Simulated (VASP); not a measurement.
# CdBrCl: constrained RPA: how the levels kept from screening move one pair's Coulomb integrals

CdBrCl, molecule in box, 3 atoms in the cell. PBE, constrained RPA for the effective Coulomb interaction; PAW potentials Cl_GW, Cd_GW, Br_GW (PBE set).

Room added around the molecule (Å): 8; Target states: HOMO-1 to LUMO; Empty bands asked for: 302; Cutoff of the response function (eV): 80.

## Input

INCAR.step1:
```
ENCUT = 350
PREC = Accurate
ISMEAR = -1
SIGMA = 0.02
LASPH = True
EDIFF = 1E-7
GGA = PE
ALGO = Normal
NELM = 150
LWAVE = True
LCHARG = False
```

INCAR.step2, as INCAR.step1 but for:
```
- NELM = 150
+ NELM = 40
+ NELMIN = 12
+ NBANDS = 315
+ LOPTICS = True
```

INCAR.step3:
```
ENCUT = 350
PREC = Accurate
ISMEAR = -1
SIGMA = 0.02
LASPH = True
GGA = PE
ALGO = CRPA
NBANDS = 316
ENCUTGW = 80
PRECFOCK = Fast
LOCALIZED_BASIS = BLOCH
LWAVE = False
LCHARG = False
NTARGET_STATES = 12 13 14
```

INCAR.step4, as INCAR.step3 but for:
```
+ NCRPA_BANDS = 12 13 14
```

INCAR.step5 to INCAR.step6 change the same tag again: NCRPA_BANDS = 12 13 14 15 16, 10 11 12 13 14 15 16.

KPOINTS:
```
k-points
0
Gamma
  1 1 1
```

POSCAR:
```
CdBrCl
1.0
    8.9700000000      0.0000000000      0.0000000000
    0.0000000000     12.4500000000      0.0000000000
    0.0000000000      0.0000000000      9.0000000000
Cl Cd Br
1 1 1
Direct
    0.5541750300      0.6787951800      0.5556222200
    0.5014437000      0.5048674700      0.5015000000
    0.4458249700      0.3212048200      0.4443777800
```

Commands (each step's output is kept before the next begins):
```
cat potpaw_PBE.64/Cl_GW/POTCAR potpaw_PBE.64/Cd_GW/POTCAR potpaw_PBE.64/Br_GW/POTCAR > POTCAR
cp INCAR.step1 INCAR
mpirun -np 4 vasp_std > vasp.out
cp INCAR.step2 INCAR
mpirun -np 4 vasp_std > vasp.out
cp INCAR.step3 INCAR
mpirun -np 4 vasp_std > vasp.out
rm WFULL*.tmp
cp INCAR.step4 INCAR
mpirun -np 4 vasp_std > vasp.out
rm WFULL*.tmp
cp INCAR.step5 INCAR
mpirun -np 4 vasp_std > vasp.out
rm WFULL*.tmp
cp INCAR.step6 INCAR
mpirun -np 4 vasp_std > vasp.out
```

## Result

- Smallest screened Coulomb mean in the table (eV): 6.05
- Largest (eV): 6.17

The same integrals with different levels kept from screening:

| Transitions left out of the screening | Number of target states | Screened Coulomb mean (eV) | Screened exchange between states (eV) | Bare exchange between states (eV) |
|---|---|---|---|---|
| nothing | 3 | 6.05 | 0.21 | 0.28 |
| HOMO-1 to LUMO (bands 12 to 14) | 3 | 6.05 | 0.22 | 0.28 |
| HOMO-1 to LUMO+2 (bands 12 to 16) | 3 | 6.15 | 0.22 | 0.28 |
| HOMO-3 to LUMO+2 (bands 10 to 16) | 3 | 6.17 | 0.22 | 0.28 |

Target levels:

| Band | Energy (eV) | Occupation |
|---|---|---|
| 12 | -6.67 | 1.00 |
| 13 | -6.66 | 1.00 |
| 14 | -2.54 | 0.00 |

VASP 6.6.1 took 101 s on 4 cores (Intel Xeon Platinum 8259CL @ 2.50GHz (Skylake/Cascade Lake)), a shared host.
